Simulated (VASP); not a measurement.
All values below come from PBE GGA, VASP's PBE PAW potentials (set 64) (plane waves; VASP).

VASP input:

**INCAR**
```
SYSTEM = Gd
PREC = Accurate
ENCUT = 300
EDIFF = 1E-6
NELM = 100
ALGO = Normal
LREAL = .FALSE.
LASPH = .TRUE.
ISMEAR = 0
SIGMA = 0.1
GGA = PE
LMAXMIX = 6
LWAVE = .FALSE.
LCHARG = .FALSE.
ISIF = 2
ISPIN = 2
LORBIT = 11
```

File KPOINTS:
```
Regular mesh
0
gamma
  3 3 2
0 0 0
```

File POSCAR:
```
Gd
1
    3.6288190000     0.0000000000     0.0000000000
   -1.8144100000     3.1426500000     0.0000000000
    0.0000000000     0.0000000000     5.8804740000
Gd
2
Direct
  0.3333330000   0.6666670000   0.2500000000
  0.6666670000   0.3333330000   0.7500000000
```

POTCAR, in this order: Gd (PBE.64 set). Program: vasp_std. The INCAR's line for the spin-polarised start is left out here.

Output

### OSZICAR
```
       N       E                     dE             d eps       ncg     rms          rms(c)
DAV:   1     0.244597230823E+03    0.24460E+03   -0.99277E+03   872   0.225E+03
DAV:   2     0.312948376677E+02   -0.21330E+03   -0.19239E+03   842   0.268E+02
DAV:   3    -0.102413821213E+02   -0.41536E+02   -0.40635E+02   852   0.120E+02
DAV:   4    -0.185117878191E+02   -0.82704E+01   -0.82024E+01  1364   0.466E+01
DAV:   5    -0.189651632927E+02   -0.45338E+00   -0.45270E+00  1047   0.116E+01    0.559E+01
DAV:   6    -0.286756264413E+02   -0.97105E+01   -0.31894E+01   903   0.892E+01    0.949E+01
DAV:   7    -0.238407600959E+02    0.48349E+01   -0.15456E+01   794   0.390E+01    0.284E+01
DAV:   8    -0.231834589697E+02    0.65730E+00   -0.33734E+00   805   0.260E+01    0.324E+01
DAV:   9    -0.331270964749E+02   -0.99436E+01   -0.40652E+01   801   0.353E+01    0.949E+01
DAV:  10    -0.254065203752E+02    0.77206E+01   -0.45949E+00   909   0.165E+01    0.517E+01
DAV:  11    -0.229821142203E+02    0.24244E+01   -0.31247E+00   927   0.176E+01    0.118E+01
DAV:  12    -0.231192331310E+02   -0.13712E+00   -0.63355E-01  1169   0.748E+00    0.135E+01
DAV:  13    -0.232215332449E+02   -0.10230E+00   -0.95985E-02  1080   0.271E+00    0.116E+01
DAV:  14    -0.232112321399E+02    0.10301E-01   -0.12665E-02  1107   0.595E-01    0.118E+01
DAV:  15    -0.232243326603E+02   -0.13101E-01   -0.28668E-03  1042   0.792E-01    0.113E+01
DAV:  16    -0.232154931936E+02    0.88395E-02   -0.39070E-03   989   0.786E-01    0.116E+01
DAV:  17    -0.232157403159E+02   -0.24712E-03   -0.45389E-03  1023   0.774E-01    0.130E+01
DAV:  18    -0.232053986596E+02    0.10342E-01   -0.69881E-03  1047   0.103E+00    0.146E+01
DAV:  19    -0.231784619404E+02    0.26937E-01   -0.71411E-02   928   0.350E+00    0.211E+01
DAV:  20    -0.231729328277E+02    0.55291E-02   -0.89758E-03  1050   0.509E-01    0.221E+01
DAV:  21    -0.231924786873E+02   -0.19546E-01   -0.32702E-02   933   0.235E+00    0.198E+01
DAV:  22    -0.232177162335E+02   -0.25238E-01   -0.13889E-02  1092   0.120E+00    0.190E+01
DAV:  23    -0.232270698426E+02   -0.93536E-02   -0.23217E-02  1014   0.197E+00    0.218E+01
DAV:  24    -0.232418889495E+02   -0.14819E-01   -0.42906E-02   863   0.279E+00    0.270E+01
DAV:  25    -0.232428964754E+02   -0.10075E-02   -0.54242E-03  1100   0.629E-01    0.320E+01
DAV:  26    -0.232418588277E+02    0.10376E-02   -0.13342E-03  1102   0.192E-01    0.323E+01
DAV:  27    -0.232414562020E+02    0.40263E-03   -0.21500E-05  1094   0.294E-02    0.323E+01
DAV:  28    -0.232411328133E+02    0.32339E-03   -0.16910E-06   722   0.154E-02    0.323E+01
DAV:  29    -0.232427054917E+02   -0.15727E-02   -0.17041E-04   973   0.175E-01    0.321E+01
DAV:  30    -0.232448512821E+02   -0.21458E-02   -0.57579E-04   982   0.299E-01    0.317E+01
DAV:  31    -0.232513124682E+02   -0.64612E-02   -0.10352E-03   978   0.316E-01    0.313E+01
DAV:  32    -0.232527754576E+02   -0.14630E-02   -0.18148E-04  1273   0.892E-02    0.310E+01
DAV:  33    -0.232535825174E+02   -0.80706E-03   -0.54964E-05  1145   0.147E-01    0.306E+01
DAV:  34    -0.232532340414E+02    0.34848E-03   -0.17445E-03   969   0.665E-01    0.277E+01
DAV:  35    -0.232540477780E+02   -0.81374E-03   -0.43862E-03  1048   0.946E-01    0.239E+01
DAV:  36    -0.232534971717E+02    0.55061E-03   -0.42166E-03  1100   0.774E-01    0.209E+01
DAV:  37    -0.232534974765E+02   -0.30486E-06   -0.18429E-03  1182   0.335E-01    0.194E+01
DAV:  38    -0.232530746203E+02    0.42286E-03   -0.30315E-04  1101   0.191E-01    0.193E+01
DAV:  39    -0.232513084491E+02    0.17662E-02   -0.42081E-04  1078   0.246E-01    0.191E+01
DAV:  40    -0.232496105073E+02    0.16979E-02   -0.35181E-04  1016   0.208E-01    0.198E+01
DAV:  41    -0.232495263680E+02    0.84139E-04   -0.52710E-05  1090   0.571E-02    0.201E+01
DAV:  42    -0.232494306953E+02    0.95673E-04   -0.14723E-05   920   0.324E-02    0.198E+01
DAV:  43    -0.232496544997E+02   -0.22380E-03   -0.73745E-05   938   0.106E-01    0.187E+01
DAV:  44    -0.232499727315E+02   -0.31823E-03   -0.17388E-03   964   0.518E-01    0.124E+01
DAV:  45    -0.232537713614E+02   -0.37986E-02   -0.23515E-03  1132   0.633E-01    0.791E+00
DAV:  46    -0.232536336003E+02    0.13776E-03   -0.59812E-04   985   0.255E-01    0.634E+00
DAV:  47    -0.232541155039E+02   -0.48190E-03   -0.12261E-04  1158   0.135E-01    0.532E+00
DAV:  48    -0.232547804698E+02   -0.66497E-03   -0.16473E-04  1038   0.137E-01    0.386E+00
DAV:  49    -0.232551895736E+02   -0.40910E-03   -0.16856E-04  1049   0.137E-01    0.283E+00
DAV:  50    -0.232550695050E+02    0.12007E-03   -0.13661E-04  1002   0.135E-01    0.235E+00
DAV:  51    -0.232547228411E+02    0.34666E-03   -0.16085E-03   928   0.512E-01    0.343E+00
DAV:  52    -0.232554515426E+02   -0.72870E-03   -0.64567E-04   951   0.295E-01    0.257E+00
DAV:  53    -0.232555085015E+02   -0.56959E-04   -0.10132E-04  1167   0.973E-02    0.212E+00
DAV:  54    -0.232555950616E+02   -0.86560E-04   -0.70771E-05  1029   0.948E-02    0.120E+00
DAV:  55    -0.232556434328E+02   -0.48371E-04   -0.25813E-05  1076   0.468E-02    0.821E-01
DAV:  56    -0.232556532236E+02   -0.97909E-05   -0.17815E-04   950   0.195E-01    0.578E-01
DAV:  57    -0.232556553824E+02   -0.21587E-05   -0.37053E-05  1068   0.416E-02    0.444E-01
DAV:  58    -0.232556537630E+02    0.16194E-05   -0.58635E-06   758   0.171E-02    0.341E-01
DAV:  59    -0.232556453369E+02    0.84262E-05   -0.29887E-06   657   0.158E-02    0.160E-01
DAV:  60    -0.232556437910E+02    0.15459E-05   -0.97106E-07   438   0.104E-02    0.111E-01
DAV:  61    -0.232556441410E+02   -0.34999E-06   -0.82486E-07   406   0.117E-02
   1 F= -.23255644E+02 E0= -.23245734E+02  d E =-.198211E-01  mag=    15.4361
```

OUTCAR:
```
------------------------ aborting loop because EDIFF is reached ----------------------------------------
  FORCE on cell =-STRESS in cart. coord.  units (eV):
  Direction    XX          YY          ZZ          XY          YZ          ZX
  --------------------------------------------------------------------------------------
  Total       -0.8059603     -0.8059606     -0.7944894      0.0000001      0.0000000      0.0000000
  in kB      -19.2553135    -19.2553203    -18.9812588      0.0000031      0.0000000      0.0000000
  external PRESSURE =     -19.1639642 kB  Pullay stress =       0.0000000 kB
  volume of cell :       67.06
      direct lattice vectors                 reciprocal lattice vectors
     3.628819000  0.000000000  0.000000000     0.275571749  0.159101439  0.000000000
    -1.814410000  3.142650000  0.000000000     0.000000000  0.318202791  0.000000000
     0.000000000  0.000000000  5.880474000     0.000000000  0.000000000  0.170054319
 POSITION                                       TOTAL-FORCE (eV/Angst)
 -----------------------------------------------------------------------------------
     -0.00000      2.09510      1.47012         0.000000     -0.000000      0.000000
      1.81441      1.04755      4.41036        -0.000000      0.000000      0.000000
 -----------------------------------------------------------------------------------
    total drift:                               -0.001491      0.000861     -0.000020
  FREE ENERGIE OF THE ION-ELECTRON SYSTEM (eV)
  ---------------------------------------------------
  free  energy   TOTEN  =       -23.2556441410 eV

  energy  without entropy=      -23.2358230611  energy(sigma->0) =      -23.24573360

 total charge

# of ion       s       p       d       f       tot
--------------------------------------------------
    1        2.067   5.536   0.579   7.010  15.192
    2        2.067   5.536   0.579   7.010  15.192
--------------------------------------------------
tot          4.133  11.072   1.158  14.019  30.383

 magnetization (x)

# of ion       s       p       d       f       tot
--------------------------------------------------
    1        0.004  -0.034   0.241   6.801   7.012
    2        0.004  -0.034   0.241   6.801   7.012
--------------------------------------------------
tot          0.009  -0.068   0.481  13.601  14.024
```
(Selected blocks of OUTCAR.)

At this cut-off the stress carries a Pulay error, which pulls relaxed volumes low.  The run has a spin-polarised start.

The structure comes from a computed database's Gd entry; how it stands against other phases isn't given here. The cell was not relaxed at this level. The k-mesh is coarse (spacing up to 0.67 per Å, 2π included), so the numbers may not be converged in it. The run is one of a series of settings (KPOINTS 3×3×2 Γ-centred mesh against the base run), some of them coarse on purpose.
